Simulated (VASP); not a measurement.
# Na3Ga (Fm-3m) in VASP: a series of runs, part 2 of 2

VASP 6.6.1. The steps go on from the part before.

### Step 3. Single point, PBEsol

This run uses another cell than the first one, of 16.41 Å³/atom.

File INCAR:

```
SYSTEM = Na3Ga
  PREC = Accurate
  ENCUT = 500
  EDIFF = 1E-6
  ISMEAR = -1
  SIGMA = 0.1
  LREAL = .FALSE.
  LASPH = .TRUE.
  NELM = 120
  ALGO = Normal
  ISIF = 2
  LWAVE = .FALSE.
  LCHARG = .FALSE.
  GGA = PS
  NBANDS = 25
  GGA_COMPAT = .FALSE.
```

File KPOINTS:

```
regular mesh
0
G
  5 5 5
  0 0 0
```

File POSCAR:

```
Na3Ga
1.0
    0.0000000000      3.2019878645      3.2019878645
    3.2019878645      0.0000000000      3.2019878645
    3.2019878645      3.2019878645      0.0000000000
Ga Na
1 3
Direct
    0.0000000000      0.0000000000      0.0000000000
    0.5000000000      0.5000000000      0.5000000000
    0.2500000000      0.2500000000      0.2500000000
    0.7500000000      0.7500000000      0.7500000000
```

Potentials or basis: VASP PAW PBE potentials, release 64 (Ga_d, Na_pv).

Started as:

```console
> cat potpaw_PBE.64/Ga_d/POTCAR potpaw_PBE.64/Na_pv/POTCAR > POTCAR
> mpirun -np 1 vasp_std > vasp.out
```

OUTCAR:

```text
SYSTEM = Na3Ga
   PREC = Accurate
   ENCUT = 500
   EDIFF = 1E-6
   ISMEAR = -1
   LREAL = .FALSE.
   LASPH = .TRUE.
   NELM = 120
   ISIF = 2
   GGA = PS

 ion  position               nearest neighbor table
   1  0.000  0.000  0.000-   3 2.77   4 2.77   4 2.77   4 2.77   4 2.77   3 2.77   3 2.77   3 2.77

   2  0.500  0.500  0.500-   3 2.77   4 2.77   3 2.77   3 2.77   3 2.77   4 2.77   4 2.77   4 2.77

   3  0.250  0.250  0.250-   1 2.77   2 2.77   1 2.77   1 2.77   1 2.77   2 2.77   2 2.77   2 2.77

   4  0.750  0.750  0.750-   1 2.77   2 2.77   2 2.77   2 2.77   2 2.77   1 2.77   1 2.77   1 2.77

  LATTYP: Found a face centered cubic cell.
 ALAT       =     6.4039757290

  Lattice vectors:

 A1 = (   0.0000000000,   3.2019878645,   3.2019878645)
 A2 = (   3.2019878645,   0.0000000000,   3.2019878645)
 A3 = (   3.2019878645,   3.2019878645,   0.0000000000)

Analysis of symmetry for initial positions (statically):
=====================================================================
 Subroutine PRICEL returns:
 Original cell was already a primitive cell.

 Routine SETGRP: Setting up the symmetry group for a
 face centered cubic supercell.

 Subroutine GETGRP returns: Found 48 space group operations
 (whereof 48 operations were pure point group operations)
 out of a pool of 48 trial point group operations.

The static configuration has the point symmetry O_h .

Analysis of symmetry for dynamics (positions and initial velocities):
=====================================================================
 Subroutine PRICEL returns:
 Original cell was already a primitive cell.

 Routine SETGRP: Setting up the symmetry group for a
 face centered cubic supercell.

 Subroutine GETGRP returns: Found 48 space group operations
 (whereof 48 operations were pure point group operations)
 out of a pool of 48 trial point group operations.

The dynamic configuration has the point symmetry O_h .

 Subroutine INISYM returns: Found 48 space group operations
 (whereof 48 operations are pure point group operations),
 and found     1 'primitive' translations

----------------------------------------------------------------------------------------

                                     Primitive cell

  volume of cell :      65.6582

  direct lattice vectors                    reciprocal lattice vectors
     0.000000000  3.201987864  3.201987864    -0.156152997  0.156152997  0.156152997
     3.201987864  0.000000000  3.201987864     0.156152997 -0.156152997  0.156152997
     3.201987864  3.201987864  0.000000000     0.156152997  0.156152997 -0.156152997

  length of vectors
     4.528294665  4.528294665  4.528294665     0.270464924  0.270464924  0.270464924

  position of ions in fractional coordinates (direct lattice)
     0.000000000  0.000000000  0.000000000
     0.500000000  0.500000000  0.500000000
     0.250000000  0.250000000  0.250000000
     0.750000000  0.750000000  0.750000000

  ion indices of the primitive-cell ions
   primitive index   ion index
                 1           1
                 2           2
                 3           3
                 4           4
[... 20 lines left out ...]
     0.000000000  0.000000000  0.000000000

 Subroutine IBZKPT returns following result:
 ===========================================

 Found     10 irreducible k-points:

 Following reciprocal coordinates:
            Coordinates               Weight
  0.000000  0.000000  0.000000      1.000000
  0.200000  0.000000  0.000000      8.000000
  0.400000  0.000000  0.000000      8.000000
  0.200000  0.200000  0.000000      6.000000
  0.400000  0.200000  0.000000     24.000000
 -0.400000  0.200000  0.000000     24.000000
 -0.200000  0.200000  0.000000     12.000000
  0.400000  0.400000  0.000000      6.000000
 -0.400000  0.400000  0.000000     12.000000
 -0.400000  0.400000  0.200000     24.000000
   k-points           NKPTS =     10   k-points in BZ     NKDIM =     10   number of bands    NBANDS=     25
   number of dos      NEDOS =    301   number of ions     NIONS =      4
   total plane-waves  NPLWV =  46656
   dimension x,y,z NGX =    36 NGY =   36 NGZ =   36
   dimension x,y,z NGXF=    72 NGYF=   72 NGZF=   72
   ions per type =               1   3
   NGX,Y,Z   is equivalent  to a cutoff of  13.22, 13.22, 13.22 a.u.
   NGXF,Y,Z  is equivalent  to a cutoff of  26.43, 26.43, 26.43 a.u.
 SYSTEM =  Na3Ga
   PREC   = accura    normal or accurate (medium, high low for compatibility)
   ISTART =      0    job   : 0-new  1-cont  2-samecut
   ICHARG =      2    charge: 1-file 2-atom 10-const
   ISPIN  =      1    spin polarized calculation?
   LNONCOLLINEAR =      F non collinear calculations
   LSORBIT =      F    spin-orbit coupling
   LASPH  =      T    aspherical Exc in radial PAW
   ENCUT  =  500.0 eV  36.75 Ry    6.06 a.u.   8.26  8.26  8.26*2*pi/ulx,y,z
   NELM   =    120;   NELMIN=  2; NELMDL= -5     # of ELM steps
   EDIFF  = 0.1E-05   stopping-criterion for ELM
   LREAL  =      F    real-space projection
   EDIFFG = 0.1E-04   stopping-criterion for IOM
   NSW    =      0    number of steps for IOM
   IBRION =     -1    ionic relax: 0-MD 1-quasi-New 2-CG
   NFREE  =      0    steps in history (QN), initial steepest desc. (CG)
   ISIF   =      2    stress and relaxation
   ISYM   =      2    0-nonsym 1-usesym 2-fastsym
   POTIM  = 0.5000    time-step for ionic-motion
   TEBEG  =    0.0;   TEEND  =   0.0 temperature during run
   PSTRESS=    0.0 pullay stress
   NELECT =      34.0000    total number of electrons
   NUPDOWN=      -1.0000    fix difference up-down
   EMIN   =  10.00;   EMAX   =-10.00  energy-range for DOS
   EFERMI =   0.00;   METHOD = LEGACY
   ISMEAR =    -1;   SIGMA  =   0.10  broadening in eV -4-tet -1-fermi 0-gaus
   EFERMI_NEDOS =   21; number of points for ismear=-14 and -15
   IALGO  =     38    algorithm
   IMIX   =      4    mixing-type and parameters
     AMIX     =   0.40;   BMIX     =  1.00
     AMIX_MAG =   1.60;   BMIX_MAG =  1.00
  volume/ion in A,a.u.               =      16.41       110.77
  Fermi-wavevector in a.u.,A,eV,Ry     =   1.314634  2.484298 23.514432  1.728262
  Thomas-Fermi vector in A             =   2.444873
   LORBIT       =      0    0 simple, 1 ext, 2 COOP (PROOUT), +10 PAW based schemes
   GGA     = PS    functional components
   LHFCALC =     F    Hartree Fock is set to
   AEXX    =    0.0000 exact exchange contribution
   IVDW    =     0    specifies the selected vdW correction
   LEPSILON=     F    determine dielectric tensor
   LRPA    =     F    only Hartree local field effects (RPA)
 non-spin polarized calculation
  energy-cutoff  :      500.00
  volume of cell :       65.66
 maximum number of plane-waves:      1687
 NGX is ok and might be reduce to    36
   NGX = 17   NGY = 17   NGZ = 17

 number of electron      34.0000004 magnetization

 Free energy of the ion-electron system (eV)
  ---------------------------------------------------
  ext. energy  EPLUGINS =         0.00000000
  ---------------------------------------------------
  free energy    TOTEN  =        -5.70080061 eV

  energy without entropy =       -5.63821303  energy(sigma->0) =       -5.66950682

 E-fermi :   3.9930     XC(G=0):  -9.8249

 val. band max:        3.9740863502   @ k =  -0.4000   0.4000   0.0000
 cond. band min:       4.3487929690   @ k =   0.4000   0.2000   0.0000
 fundamental gap:      0.3747066188
 Fermi energy:         3.9929734690

 k-point     1 :       0.0000    0.0000    0.0000
  band No.  band energies     occupation
      1     -20.6239      2.00000
      2     -20.6239      2.00000
      3     -20.6239      2.00000
      4     -20.0523      2.00000
      5     -20.0523      2.00000
      6     -20.0523      2.00000
[... 269 lines left out ...]
     24      13.0122      0.00000
     25      14.9560      0.00000

------------------------ aborting loop because EDIFF is reached ----------------------------------------

  FORCE on cell =-STRESS in cart. coord.  units (eV):
  Direction    XX          YY          ZZ          XY          YZ          ZX
  --------------------------------------------------------------------------------------
  -------------------------------------------------------------------------------------
  Total        8.2251683      8.2251683      8.2251683      0.0000000      0.0000000     -0.0000000
  in kB      200.7087639    200.7087639    200.7087639      0.0000000      0.0000000     -0.0000000
  external PRESSURE =     200.7087639 kB  Pullay stress =       0.0000000 kB

 VOLUME and BASIS-vectors are now :
 -----------------------------------------------------------------------------
  energy-cutoff  :      500.00
  volume of cell :       65.66
      direct lattice vectors                 reciprocal lattice vectors
     0.000000000  3.201987864  3.201987864    -0.156152997  0.156152997  0.156152997
     3.201987864  0.000000000  3.201987864     0.156152997 -0.156152997  0.156152997
     3.201987864  3.201987864  0.000000000     0.156152997  0.156152997 -0.156152997

 POSITION                                       TOTAL-FORCE (eV/Angst)
 -----------------------------------------------------------------------------------
      0.00000      0.00000      0.00000         0.000000      0.000000      0.000000
      3.20199      3.20199      3.20199         0.000000      0.000000      0.000000
      1.60099      1.60099      1.60099         0.000000      0.000000      0.000000
      4.80298      4.80298      4.80298        -0.000000     -0.000000     -0.000000
 -----------------------------------------------------------------------------------
    total drift:                                0.000000      0.000000      0.000000

  FREE ENERGIE OF THE ION-ELECTRON SYSTEM (eV)
  ---------------------------------------------------
  free  energy   TOTEN  =        -5.7008006099 eV

  energy  without entropy=       -5.6382130268  energy(sigma->0) =       -5.66950682
```

OSZICAR:

```text
N       E                     dE             d eps       ncg     rms          rms(c)
DAV:   1     0.275851537691E+03    0.27585E+03   -0.18117E+04   532   0.204E+03
DAV:   2     0.167861526232E+02   -0.25907E+03   -0.25374E+03   524   0.444E+02
DAV:   3    -0.543461952946E+01   -0.22221E+02   -0.22029E+02   594   0.132E+02
DAV:   4    -0.589359073888E+01   -0.45897E+00   -0.45836E+00   556   0.205E+01
DAV:   5    -0.590340442576E+01   -0.98137E-02   -0.98129E-02   621   0.309E+00    0.196E+00
DAV:   6    -0.576051507375E+01    0.14289E+00   -0.99707E-02   649   0.617E+00    0.104E+00
DAV:   7    -0.570152807909E+01    0.58987E-01   -0.11276E-01   673   0.415E+00    0.225E-01
DAV:   8    -0.570104433974E+01    0.48374E-03   -0.11749E-02   544   0.117E+00    0.114E-01
DAV:   9    -0.570081582501E+01    0.22851E-03   -0.72182E-04   662   0.347E-01    0.201E-02
DAV:  10    -0.570080065204E+01    0.15173E-04   -0.94317E-05   583   0.143E-01    0.369E-03
DAV:  11    -0.570080060993E+01    0.42101E-07   -0.53341E-06   586   0.228E-02
   1 F= -.57008006E+01 E0= -.56695068E+01  d E =-.625876E-01
```

stdout:

```text
POSCAR found type information on POSCAR GaNa
 POSCAR found :  2 types and       4 ions
 scaLAPACK will be used
 -----------------------------------------------------------------------------
|                                                                             |
|                                                                             |
|     You enforced a specific xc type in the INCAR file but a different       |
|     I HOPE YOU KNOW WHAT YOU ARE DOING!                                     |
|                                                                             |
 -----------------------------------------------------------------------------

 LDA part: xc-table for (Slater+PW92), standard interpolation
 POSCAR, INCAR and KPOINTS ok, starting setup
 FFT: planning ... GRIDC
 FFT: planning ... GRID_SOFT
 FFT: planning ... GRID
 WAVECAR not read
 entering main loop
```

Run time: 15 s. Hardware: 1 thread of Intel Xeon Platinum 8259CL at 2.50GHz (Skylake/Cascade Lake), shared host; peak memory 0.19 GiB.

What came out:

```yaml
Free_energy: -5.7008 eV
Pressure: 20.1 GPa
Band_gap_on_the_k_mesh: zero (bands 17 and 18 overlap by 1.96 eV)
```

Caveat: the cell stands under pressure; the PAW data sets were made with another functional, which shifts forces and pressure a little.

### Step 4. Single point, PBEsol

This run uses another cell than the first one, of 19.09 Å³/atom.

File INCAR:

```
SYSTEM = Na3Ga
PREC = Accurate
ENCUT = 500
EDIFF = 1E-6
ISMEAR = -1
SIGMA = 0.1
LREAL = .FALSE.
LASPH = .TRUE.
NELM = 120
ALGO = Normal
ISIF = 2
LWAVE = .FALSE.
LCHARG = .FALSE.
GGA = PS
NBANDS = 25
GGA_COMPAT = .FALSE.
```

File KPOINTS:

```
Automatic mesh
0
G
  5 5 5
  0 0 0
```

File POSCAR:

```
Na3Ga
1.0
    0.0000000000      3.3675659498      3.3675659498
    3.3675659498      0.0000000000      3.3675659498
    3.3675659498      3.3675659498      0.0000000000
Ga Na
1 3
Direct
    0.0000000000      0.0000000000      0.0000000000
    0.5000000000      0.5000000000      0.5000000000
    0.2500000000      0.2500000000      0.2500000000
    0.7500000000      0.7500000000      0.7500000000
```

Started as:

```console
> cat potpaw_PBE.64/Ga_d/POTCAR potpaw_PBE.64/Na_pv/POTCAR > POTCAR
> mpirun -np 1 vasp_std > vasp.out
```

Run time: 14 s. Hardware: 1 thread of Intel Xeon Platinum 8259CL at 2.50GHz (Skylake/Cascade Lake), shared host; peak memory 0.19 GiB.

Results (log left out):

| Property | Result |
| --- | --- |
| Free energy | -6.6754 eV |
| Pressure | 10.0 GPa |
| Band gap on the k mesh | zero (bands 17 and 18 overlap by 1.84 eV) |

Levels at points of the mesh, in eV from the Fermi level:
| k point | band 14 | band 15 | band 16 | band 17 | band 18 | band 19 | band 20 | band 21 |
| --- | --- | --- | --- | --- | --- | --- | --- | --- |
| (0.00, 0.00, 0.00) | -14.48 | -7.15 | 1.36 | 1.36 | 1.36 | 2.66 | 4.47 | 4.47 |

Caveat: the cell stands under pressure; the PAW data sets were made with another functional, which shifts forces and pressure a little.

### Step 5. The runs side by side

| cell | gap on the mesh (eV) | pressure (GPa) |
| --- | --- | --- |
| a = 4.377 Å, angles 60.0°, 4 atoms | none | 30.1 |
| a = 4.528 Å, angles 60.0°, 4 atoms | none | 20.1 |
| a = 4.762 Å, angles 60.0°, 4 atoms | none | 10.0 |

Alike in all rows: task single point; level PBEsol; potentials or basis VASP PAW PBE potentials, release 64 (Ga_d, Na_pv); no spin polarisation; k mesh 5 × 5 × 5; cutoff (eV) 500; smearing fermi-dirac 0.1 eV.

Caveats: the cell stands under pressure; the PAW data sets were made with another functional, which shifts forces and pressure a little.

Total energies depend on the potentials used, so only differences within one code and one set of settings carry meaning.
